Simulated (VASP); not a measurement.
A convergence study with VASP on SiC (zinc blende): one setting is varied, all else stays as given below, so the limit is that of these other settings. Each run relaxes cell and ions from the cell shown.

```yaml
crystal:
  lattice:
    - [0.00000, 2.18000, 2.18000]
    - [2.18000, 0.00000, 2.18000]
    - [2.18000, 2.18000, 0.00000]
  atoms:
    - { symbol: Si, position: [0.00000, 0.00000, 0.00000] }
    - { symbol: C, position: [0.25000, 0.25000, 0.25000] }
```

Calculation: PBE GGA, VASP's PBE PAW potentials (set 64) (plane waves; VASP 6.6.1). The tightest run used: 700 eV cut-off, 15×15×15 Γ-centred mesh, Gaussian smearing of 0.050 eV, potentials Si C.

Gaps are read on the run's mesh, which can miss a band edge. Here the conduction band minimum is at X, which even Γ-centred meshes hold and odd ones miss, so gaps on odd meshes come out too wide.

```json
[
 {"setting": "2×2×2 mesh", "relaxed volume (Å³/atom)": "10.908", "E (eV/atom)": "-6.3020", "gap on the mesh (eV)": "0.999", "irreducible k-points": "3"},
 {"setting": "3×3×3 mesh", "relaxed volume (Å³/atom)": "10.565", "E (eV/atom)": "-7.2826", "gap on the mesh (eV)": "2.484", "irreducible k-points": "4"},
 {"setting": "4×4×4 mesh", "relaxed volume (Å³/atom)": "10.508", "E (eV/atom)": "-7.4699", "gap on the mesh (eV)": "1.326", "irreducible k-points": "8"}
]
```

**Question.** These are the cheaper rows. Estimate the relaxed volume and the energy at 15×15×15 mesh, and how far the last row shown lies from them.

**Answer.** 
```csv
quantity,tightest run,last row shown is off by
relaxed volume (Å³/atom),10.490,0.019
E (eV/atom),-7.5325,0.0626
```

Left out are rungs that failed or repeat a setting and relaxations that didn't move; long series are thinned to 24 rows.

The compound is SiC in the zinc blende structure.
